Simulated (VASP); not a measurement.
Here is the system:

```yaml
crystal:
  lattice:
    - [0.00000, 2.09246, 2.09246]
    - [2.09246, 0.00000, 2.09246]
    - [2.09246, 2.09246, 0.00000]
  atoms:
    - { symbol: Be, position: [0.25000, 0.25000, 0.25000] }
    - { symbol: Be, position: [0.75000, 0.75000, 0.75000] }
    - { symbol: C, position: [0.00000, 0.00000, 0.00000] }
```

Calculation: LDA (Ceperley-Alder, Perdew-Zunger), VASP's LDA PAW potentials (set 64) (plane waves; VASP). Run with 520 eV cut-off, 9×9×9 Γ-centred mesh, Gaussian smearing of 0.050 eV, potentials Be C.

### Question
Give the stress tensor in GPa (positive for a compressed cell).

### Answer

```
14.95   0.00   0.00
 0.00  14.95   0.00
 0.00   0.00  14.95
```
The pressure is its mean diagonal, 14.95 GPa.

The compound is Be2C in the antifluorite structure. This cell is one point of a volume scan, at 0.94 of the reference volume.
